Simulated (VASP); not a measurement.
Computed with PBEsol GGA, VASP's PBE PAW potentials (set 64) (plane waves; VASP).

Input for VASP

File KPOINTS:
```
Automatic mesh
0
Gamma
5 5 5
0 0 0
```

File POSCAR:
```
RuSi
1
    4.6902844827     0.0000000000     0.0000000000
    0.0000000000     4.6902844827     0.0000000000
    0.0000000000     0.0000000000     4.6902844827
Si Ru
4 4
Direct
  0.1616104416   0.3383895584   0.6616104416
  0.6616104416   0.1616104416   0.3383895584
  0.8383895584   0.8383895584   0.8383895584
  0.3383895584   0.6616104416   0.1616104416
  0.8685967457   0.6314032543   0.3685967457
  0.3685967457   0.8685967457   0.6314032543
  0.1314032543   0.1314032543   0.1314032543
  0.6314032543   0.3685967457   0.8685967457
```

INCAR:
```
ALGO  =  Normal
EDIFF  =  1E-6
EDIFFG  =  -0.02
ENCUT  =  500
GGA  =  PS
IBRION  =  2
ISIF  =  3
ISMEAR  =  0
LASPH  =  .TRUE.
LCHARG  =  .FALSE.
LMAXMIX  =  4
LREAL  =  .FALSE.
LWAVE  =  .FALSE.
NELM  =  100
NSW  =  40
PREC  =  Accurate
PSTRESS  =  50
SIGMA  =  0.05
SYSTEM  =  RuSi
```

POTCAR, in this order: Si Ru_pv (PBE.64 set). Program: vasp_std.

Energy and stress use the plane-wave basis of the starting cell.

**Question.** Estimate the energy per atom (σ→0), volume per atom.

**Answer.** 
| Property | Result |
|---|---|
| energy per atom (σ→0) | -8.658 eV/atom |
| volume per atom | 12.64 Å³/atom |

File OSZICAR:
```
...
   6 F= -.66107482E+02 E0= -.66107479E+02  d E =-.368399E-02
       N       E                     dE             d eps       ncg     rms          rms(c)
DAV:   1    -0.692621014705E+02   -0.34665E-03   -0.21999E-02  1112   0.167E+00    0.435E-02
DAV:   2    -0.692622107672E+02   -0.10930E-03   -0.14073E-03   992   0.260E-01    0.163E-02
DAV:   3    -0.692622104555E+02    0.31170E-06   -0.20141E-05  1203   0.268E-02    0.977E-03
DAV:   4    -0.692622094249E+02    0.10306E-05   -0.30283E-06   811   0.921E-03    0.223E-03
DAV:   5    -0.692622093068E+02    0.11802E-06   -0.38838E-07   542   0.406E-03
   7 F= -.66107548E+02 E0= -.66107544E+02  d E =-.654522E-04
```

The compound is RuSi in the B20 structure. This run relaxes it under an external pressure of 5 GPa. Symmetry was kept, so distortions that lower it aren't found.
